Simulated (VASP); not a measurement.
Input and output of a VASP PBEsol relaxation of cell and atoms on ScBi (rocksalt)

INCAR

```
ISIF = 3
EDIFFG = -5E-3
EDIFF = 1E-7
ENCUT = 600
LWAVE = .FALSE.
NELM = 120
GGA = PS
ISMEAR = -1
NBANDS = 20
PREC = Accurate
NSW = 40
LREAL = .FALSE.
SIGMA = 0.02
LCHARG = .FALSE.
LASPH = .TRUE.
IBRION = 2
```

KPOINTS

```
KPOINTS created by Atomic Simulation Environment
0
Gamma
6 6 6
0 0 0
```

POSCAR

```
Sc Bi
 1.0000000000000000
    -0.0000000000000000    3.0170905051549695    3.0170905051549695
     3.0170905051549695   -0.0000000000000000    3.0170905051549695
     3.0170905051549695    3.0170905051549695    0.0000000000000000
 Sc  Bi
   1   1
Cartesian
 -0.0000000000000000  0.0000000000000000  0.0000000000000000
  3.0170905051549695  3.0170905051549695  3.0170905051549695
```

VASP ran with the recommended PBE PAW datasets (26 valence electrons in the cell).

Command

```
mpirun -np 1 vasp_std
```

From OUTCAR

```
k-points           NKPTS =     16   k-points in BZ     NKDIM =     16   number of bands    NBANDS=     20

   NELECT =      26.0000    total number of electrons

   dimension x,y,z NGX =    36 NGY =   36 NGZ =   36
   dimension x,y,z NGXF=    72 NGYF=   72 NGZF=   72

  energy-cutoff  :      600.00
  volume of cell :       52.46
      direct lattice vectors                 reciprocal lattice vectors
     0.000000000  2.971131377  2.971131377    -0.168286062  0.168286062  0.168286062
     2.971131377  0.000000000  2.971131377     0.168286062 -0.168286062  0.168286062
     2.971131377  2.971131377  0.000000000     0.168286062  0.168286062 -0.168286062

 k-points in reciprocal lattice and weights: KPOINTS created by Atomic Simulation Env
   0.00000000  0.00000000  0.00000000       0.005
   0.16666667  0.00000000  0.00000000       0.037
   0.33333333  0.00000000  0.00000000       0.037
   0.50000000  0.00000000  0.00000000       0.019
   0.16666667  0.16666667  0.00000000       0.028
   0.33333333  0.16666667  0.00000000       0.111
   0.50000000  0.16666667  0.00000000       0.111
  -0.33333333  0.16666667  0.00000000       0.111
   ...

 E-fermi :   6.1563

 k-point     1 :       0.0000    0.0000    0.0000
  band No.  band energies     occupation
      1     -43.5119      2.00000
      2     -22.2301      2.00000
      3     -22.2301      2.00000
      4     -22.2301      2.00000
      5     -15.7921      2.00000
      6     -15.7921      2.00000
      7     -15.7322      2.00000
      8     -15.7322      2.00000
      9     -15.7322      2.00000
     10      -5.4984      2.00000
     11       7.0495      0.00000
     12       7.0495      0.00000
     13       7.0495      0.00000
     14       7.4888      0.00000
     15       7.4888      0.00000
     16       7.6737      0.00000
     17       7.6737      0.00000
     18       7.6737      0.00000
     19       9.9012      0.00000
     20      13.1485      0.00000

 k-point     2 :       0.1667    0.0000    0.0000
  band No.  band energies     occupation
      1     -43.5113      2.00000
      2     -22.2403      2.00000
      3     -22.2339      2.00000
      4     -22.2339      2.00000
      5     -15.7837      2.00000
      6     -15.7837      2.00000
      7     -15.7296      2.00000
      8     -15.7272      2.00000
      9     -15.7272      2.00000
     10      -5.2287      2.00000
     11       5.0312      2.00000
     12       6.0165      1.99816
     13       6.0165      1.99816
     14       7.3107      0.00000
     15       7.3107      0.00000
     16       7.6059      0.00000
     17       9.3044      0.00000
     18       9.3044      0.00000
     19      11.5464      0.00000
     20      13.3932      0.00000

 k-point     3 :       0.3333    0.0000    0.0000
  band No.  band energies     occupation
      1     -43.5101      2.00000
      2     -22.2607      2.00000
      3     -22.2416      2.00000
      4     -22.2416      2.00000
      5     -15.7676      2.00000
      6     -15.7676      2.00000
      7     -15.7245      2.00000
      8     -15.7167      2.00000
      9     -15.7167      2.00000
     10      -4.5702      2.00000
     11       2.6438      2.00000
     12       5.0243      2.00000
     13       5.0243      2.00000
     14       7.7324      0.00000
     15       7.7324      0.00000
     16       7.8600      0.00000
     17      10.6704      0.00000
     18      10.8510      0.00000
     19      10.8510      0.00000
     20      13.4533      0.00000

 k-point     4 :       0.5000    0.0000    0.0000
  band No.  band energies     occupation
      1     -43.5096      2.00000
      2     -22.2708      2.00000
      3     -22.2454      2.00000
      4     -22.2454      2.00000
      5     -15.7600      2.00000
      6     -15.7600      2.00000
      7     -15.7219      2.00000
      8     -15.7111      2.00000
      9     -15.7111      2.00000
     10      -4.1389      2.00000
     11       1.6107      2.00000
     12       4.6768      2.00000
     13       4.6768      2.00000
     14       7.9934      0.00000
     15       7.9934      0.00000
     16       8.2549      0.00000
     17       9.7200      0.00000
     18      11.7117      0.00000
     19      11.7117      0.00000
     20      12.4750      0.00000

 k-point     5 :       0.1667    0.1667    0.0000
  band No.  band energies     occupation
      1     -43.5111      2.00000
      2     -22.2447      2.00000
      3     -22.2335      2.00000
      4     -22.2335      2.00000
      5     -15.7883      2.00000
      6     -15.7783      2.00000
      7     -15.7354      2.00000
      8     -15.7227      2.00000
      9     -15.7227      2.00000
     10      -5.1530      2.00000
     11       4.6775      2.00000
     12       6.1515      1.12014
     13       6.1515      1.12014
     14       6.6909      0.00000
     15       7.5924      0.00000
     16       8.5048      0.00000
     17       8.5048      0.00000
     18       8.5591      0.00000
     19      13.1112      0.00000
     20      13.3603      0.00000

 k-point     6 :       0.3333    0.1667    0.0000
  band No.  band energies     occupation
      1     -43.5102      2.00000
      2     -22.2571      2.00000
      3     -22.2405      2.00000
      4     -22.2389      2.00000
      5     -15.7783      2.00000
      6     -15.7705      2.00000
      7     -15.7332      2.00000
      8     -15.7146      2.00000
      9     -15.7132      2.00000
     10      -4.6581      2.00000
     11       3.2204      2.00000
     12       4.9552      2.00000
     13       5.3966      2.00000
     14       7.0284      0.00000
     15       7.8519      0.00000
     16       8.2031      0.00000
     17       9.2091      0.00000
     18       9.7813      0.00000
     19      12.1395      0.00000
     20      13.0539      0.00000

 k-point     7 :       0.5000    0.1667    0.0000
  band No.  band energies     occupation
      1     -43.5095      2.00000
      2     -22.2656      2.00000
      3     -22.2475      2.00000
      4     -22.2447      2.00000
      5     -15.7685      2.00000
      6     -15.7638      2.00000
      7     -15.7238      2.00000
      8     -15.7121      2.00000
      9     -15.7082      2.00000
     10      -4.1430      2.00000
     11       2.0674      2.00000
     12       4.2546      2.00000
     13       4.8137      2.00000
     14       7.5942      0.00000
     15       8.0690      0.00000
     16       8.2379      0.00000
     17       9.6197      0.00000
     18      10.0828      0.00000
     19      11.3395      0.00000
     20      13.4324      0.00000

 k-point     8 :      -0.3333    0.1667    0.0000
  band No.  band energies     occupation
      1     -43.5096      2.00000
      2     -22.2642      2.00000
      3     -22.2452      2.00000
      4     -22.2449      2.00000
      5     -15.7740      2.00000
      6     -15.7587      2.00000
      7     -15.7207      2.00000
      8     -15.7139      2.00000
      9     -15.7132      2.00000
     10      -4.2601      2.00000
     11       2.3143      2.00000
     12       4.3120      2.00000
     13       4.7876      2.00000
     14       7.7640      0.00000
     15       7.9879      0.00000
     16       8.1598      0.00000
     17       9.3217      0.00000
     18      10.9362      0.00000
     19      11.1739      0.00000
     20      13.7850      0.00000

 k-point     9 :      -0.1667    0.1667    0.0000
  band No.  band energies     occupation
      1     -43.5106      2.00000
      2     -22.2525      2.00000
      3     -22.2398      2.00000
      4     -22.2372      2.00000
      5     -15.7816      2.00000
      6     -15.7686      2.00000
      7     -15.7274      2.00000
      8     -15.7228      2.00000
      9     -15.7178      2.00000
     10      -4.8395      2.00000
     11       3.7116      2.00000
     12       5.0882      2.00000
     13       5.2910      2.00000
     14       7.3593      0.00000
     15       7.7921      0.00000
     16       8.2323      0.00000
     17       8.6447      0.00000
     18      10.9715      0.00000
     19      11.8786      0.00000
     20      13.3655      0.00000

 k-point    10 :       0.3333    0.3333    0.0000
  band No.  band energies     occupation
      1     -43.5098      2.00000
      2     -22.2601      2.00000
      3     -22.2398      2.00000
      4     -22.2398      2.00000
      5     -15.7809      2.00000
      6     -15.7800      2.00000
      7     -15.7420      2.00000
      8     -15.7054      2.00000
      9     -15.7054      2.00000
     10      -4.4508      2.00000
     11       2.9497      2.00000
     12       5.5460      2.00000
     13       5.5460      2.00000
     14       6.1160      1.76461
     15       7.8168      0.00000
     16       8.5969      0.00000
     17       8.5969      0.00000
     18       9.0828      0.00000
     19      10.2293      0.00000
     20      13.5697      0.00000

 ...

  Total       -0.0055379     -0.0055379     -0.0055379      0.0000000      0.0000000      0.0000000
  in kB       -0.1691445     -0.1691445     -0.1691445      0.0000000      0.0000000      0.0000000
  external PRESSURE =      -0.1691445 kB  Pullay stress =       0.0000000 kB

 POSITION                                       TOTAL-FORCE (eV/Angst)
 -----------------------------------------------------------------------------------
      0.00000      0.00000      0.00000         0.000000     -0.000000      0.000000
      2.97113      2.97113      2.97113        -0.000000      0.000000     -0.000000
 -----------------------------------------------------------------------------------
    total drift:                                0.000000      0.000000      0.000000

  FREE ENERGIE OF THE ION-ELECTRON SYSTEM (eV)
  ---------------------------------------------------
  free  energy   TOTEN  =       -12.3700940631 eV

  energy  without entropy=      -12.3681455049  energy(sigma->0) =      -12.36911978
```

CONTCAR

```
Sc Bi
   1.00000000000000
     0.0000000000000000    2.9711313767950047    2.9711313767950047
     2.9711313767950047    0.0000000000000000    2.9711313767950047
     2.9711313767950047    2.9711313767950047    0.0000000000000000
  Sc              Bi
     1     1
Direct
     0.0000000000000000    0.0000000000000000    0.0000000000000000
     0.5000000000000000    0.5000000000000000    0.5000000000000000

  0.00000000E+00  0.00000000E+00  0.00000000E+00
  0.00000000E+00  0.00000000E+00  0.00000000E+00
```

The relaxed cell vector lengths is 4.202, 4.202, 4.202 Å and the relaxed cell volume is 52.46 Å³.

The run was restarted once from its relaxed cell; OSZICAR and OUTCAR are the second run's.

The run (the restart alone) took about 30 s on one core of a shared host (Intel Xeon Platinum 8488C) and held 0.2 GiB at most.
